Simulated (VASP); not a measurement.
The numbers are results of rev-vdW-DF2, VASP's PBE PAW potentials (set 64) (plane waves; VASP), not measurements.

The input files of a VASP run:

**INCAR**
```
AGGAC=0.0
ZAB_VDW=-1.8867
GGA=MK
NELM=100
PREC=Accurate
ICHARG=11
ALGO=Normal   ! blocked Davidson
ISPIN=2   ! spin-polarised
PARAM1=0.1234568
ISMEAR=0   ! Gaussian
LASPH=.True.   ! aspherical one-centre terms
ENCUT=520   ! plane-wave cut-off (eV)
LWAVE=.False.
LREAL=.False.   ! projection in real space or not
LCHARG=.False.
SYSTEM=CrO2
LUSE_VDW=.True.
SIGMA=0.05   ! width (eV)
MAGMOM=2.1 2.1 -0.1 -0.1 -0.1 -0.1
LMAXMIX=4
PARAM2=0.7114
LORBIT=11   ! lm-projected
EDIFF=1E-7
```

**POSCAR**
```
CrO2
1.0
  4.4155700405   0.0000000000   0.0000000000
  0.0000000000   4.4155700405   0.0000000000
  0.0000000000   0.0000000000   2.9122729953
Cr O
2 4
Cart
  0.0000000000   0.0000000000   0.0000000000
  2.2077850202   2.2077850202   1.4561364976
  1.3383208351   1.3383208351   0.0000000000
  3.5461058554   0.8694641851   1.4561364976
  0.8694641851   3.5461058554   1.4561364976
  3.0772492054   3.0772492054   0.0000000000
```

### KPOINTS
```
k-points along high-symmetry lines
10
Line-mode
Reciprocal
  0.000000   0.000000   0.000000 ! GAMMA
  0.000000   0.500000   0.000000 ! X

  0.000000   0.500000   0.000000 ! X
  0.500000   0.500000   0.000000 ! M

  0.500000   0.500000   0.000000 ! M
  0.000000   0.000000   0.000000 ! GAMMA

  0.000000   0.000000   0.000000 ! GAMMA
  0.000000   0.000000   0.500000 ! Z

  0.000000   0.000000   0.500000 ! Z
  0.000000   0.500000   0.500000 ! R

  0.000000   0.500000   0.500000 ! R
  0.500000   0.500000   0.500000 ! A

  0.500000   0.500000   0.500000 ! A
  0.000000   0.000000   0.500000 ! Z

  0.000000   0.500000   0.000000 ! X
  0.000000   0.500000   0.500000 ! R

  0.500000   0.500000   0.000000 ! M
  0.500000   0.500000   0.500000 ! A
```

POTCAR, in this order: Cr_pv O (PBE.64 set). Program: vasp_std. Read from the step before: CHGCAR.

**Question.** What will the output report for the number of irreducible k-points (NKPTS), largest plane-wave count, number of space-group operations, FFT grid (NGX, NGY, NGZ)?

**Answer.** 
```
Quantity                                      Result
--------------------------------------  ------------
number of irreducible k-points (NKPTS)            90
largest plane-wave count                        1551
number of space-group operations                  16
FFT grid (NGX, NGY, NGZ)                36 × 36 × 24
```

The compound is CrO2 in the rutile structure. It was relaxed first.
